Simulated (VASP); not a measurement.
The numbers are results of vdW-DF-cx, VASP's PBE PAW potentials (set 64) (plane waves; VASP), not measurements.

The input files of a VASP run:

File KPOINTS:
```
Automatic mesh
0
Gamma
10 10 10
0 0 0
```

**POSCAR**
```
GaSb
1
    0.0000000000     3.0671786807     3.0671786807
    3.0671786807     0.0000000000     3.0671786807
    3.0671786807     3.0671786807     0.0000000000
Ga Sb
1 1
Direct
  0.0000000000   0.0000000000   0.0000000000
  0.2500000000   0.2500000000   0.2500000000
```

### INCAR
```
# general
SYSTEM    =  GaSb
PREC      =  Accurate
ENCUT     =  520   # plane-wave cut-off (eV)
LREAL     =  .False.   # projection in real space or not
LASPH     =  .True.

# electronic loop
EDIFF     =  1E-7
NELM      =  100   # most electronic steps
ALGO      =  Normal   # blocked Davidson
LMAXMIX   =  4   # l cut-off of mixed one-centre charges

# smearing
ISMEAR    =  1
SIGMA     =  0.1   # width (eV)

# functional
GGA       =  CX
LUSE_VDW  =  .True.
AGGAC     =  0.0

# ions
ISIF      =  2   # forces and stress, cell fixed

# output
LWAVE     =  .False.
LCHARG    =  .False.
```

POTCAR, in this order: Ga_d Sb (PBE.64 set). Program: vasp_std.

What VASP printed:

**OSZICAR**
```
       N       E                     dE             d eps       ncg     rms          rms(c)
DAV:   1     0.849281871529E+02    0.84928E+02   -0.88926E+03  1230   0.170E+03
DAV:   2     0.379875953512E+01   -0.81129E+02   -0.78536E+02  1352   0.318E+02
DAV:   3    -0.220034248207E+01   -0.59991E+01   -0.59459E+01  1527   0.743E+01
DAV:   4    -0.230828730322E+01   -0.10794E+00   -0.10791E+00  1393   0.113E+01
DAV:   5    -0.231119815746E+01   -0.29109E-02   -0.29108E-02  1574   0.158E+00    0.299E+00
DAV:   6    -0.225572568797E+01    0.55472E-01   -0.76250E-02  1587   0.516E+00    0.177E+00
DAV:   7    -0.223716656343E+01    0.18559E-01   -0.50725E-02  1486   0.228E+00    0.309E-01
DAV:   8    -0.223793094395E+01   -0.76438E-03   -0.45403E-03  1505   0.983E-01    0.805E-02
DAV:   9    -0.223833045859E+01   -0.39951E-03   -0.53602E-04  1317   0.196E-01    0.290E-02
DAV:  10    -0.223837437776E+01   -0.43919E-04   -0.54049E-05  1473   0.502E-02    0.720E-03
DAV:  11    -0.223838418992E+01   -0.98122E-05   -0.14150E-05  1275   0.286E-02    0.459E-03
DAV:  12    -0.223838513096E+01   -0.94104E-06   -0.19056E-06  1377   0.118E-02    0.178E-03
DAV:  13    -0.223838497022E+01    0.16074E-06   -0.86013E-08  1034   0.186E-03    0.345E-04
DAV:  14    -0.223838503929E+01   -0.69068E-07   -0.24460E-08   861   0.156E-03
   1 F= -.22383850E+01 E0= -.22384162E+01  d E =0.935249E-04
```

OUTCAR:
```
------------------------ aborting loop because EDIFF is reached ----------------------------------------
  FORCE on cell =-STRESS in cart. coord.  units (eV):
  Direction    XX          YY          ZZ          XY          YZ          ZX
  --------------------------------------------------------------------------------------
  Total       -0.0200855     -0.0200855     -0.0200855     -0.0000000      0.0000000      0.0000000
  in kB       -0.5576301     -0.5576301     -0.5576301     -0.0000000      0.0000000      0.0000000
  external PRESSURE =      -0.5576301 kB  Pullay stress =       0.0000000 kB
  volume of cell :       57.71
      direct lattice vectors                 reciprocal lattice vectors
     0.000000000  3.067178681  3.067178681    -0.163016261  0.163016261  0.163016261
     3.067178681  0.000000000  3.067178681     0.163016261 -0.163016261  0.163016261
     3.067178681  3.067178681  0.000000000     0.163016261  0.163016261 -0.163016261
  FREE ENERGIE OF THE ION-ELECTRON SYSTEM (eV)
  ---------------------------------------------------
  free  energy   TOTEN  =        -2.2383850393 eV

  energy  without entropy=       -2.2384785642  energy(sigma->0) =       -2.23841621
```
(Selected blocks of OUTCAR.)

### OUTCAR
```
 val. band max:        4.6817047885   @ k =   0.0000   0.0000   0.0000

 cond. band min:       5.0176013396   @ k =   0.5000   0.0000   0.0000


 Fermi energy:         4.6850406717

 k-point     1 :       0.0000    0.0000    0.0000
  band No.  band energies     occupation
      1     -10.3757      2.00000
      2     -10.3757      2.00000
      3     -10.3757      2.00000
      4     -10.3273      2.00000
      5     -10.3273      2.00000
      6      -6.7625      2.00000
      7       4.5981      2.01160
      8       4.6817      1.05644
      9       4.6817      1.05644
     10       4.6817      1.05643
     11       7.4310      0.00000
     12       7.4310      0.00000
     13       7.4310      0.00000

 k-point     2 :       0.1000    0.0000    0.0000
  band No.  band energies     occupation
      1     -10.3783      2.00000
      2     -10.3746      2.00000
      3     -10.3746      2.00000
      4     -10.3274      2.00000
      5     -10.3274      2.00000
      6      -6.6608      2.00000
      7       3.0578      2.00000
      8       4.5109      2.03359
      9       4.5109      2.03360
     10       5.5836     -0.00000
     11       7.6646      0.00000
     12       7.6646      0.00000
     13       7.8130      0.00000

 k-point     3 :       0.2000    0.0000    0.0000
  band No.  band energies     occupation
      1     -10.3850      2.00000
      2     -10.3717      2.00000
      3     -10.3717      2.00000
      4     -10.3276      2.00000
      5     -10.3276      2.00000
      6      -6.3646      2.00000
      7       1.4154      2.00000
      8       4.1599      2.00000
      9       4.1599      2.00000
     10       5.5541     -0.00000
     11       8.1139      0.00000
     12       8.1139      0.00000
     13       9.0468      0.00000

 k-point     4 :       0.3000    0.0000    0.0000
  band No.  band energies     occupation
      1     -10.3932      2.00000
      2     -10.3685      2.00000
      3     -10.3685      2.00000
...
```

Unless said otherwise, spin-orbit coupling is left out, though it shifts the bands of the heavy elements here.

The compound is GaSb in the zinc blende structure. It was relaxed first. Real GaSb is a semiconductor, but this run gives it no gap: the threefold level at Γ is only partly filled, and a single level that belongs to the conduction band in the real crystal lies just below it. The "val. band max" and "cond. band min" in the log therefore don't enclose a true gap.
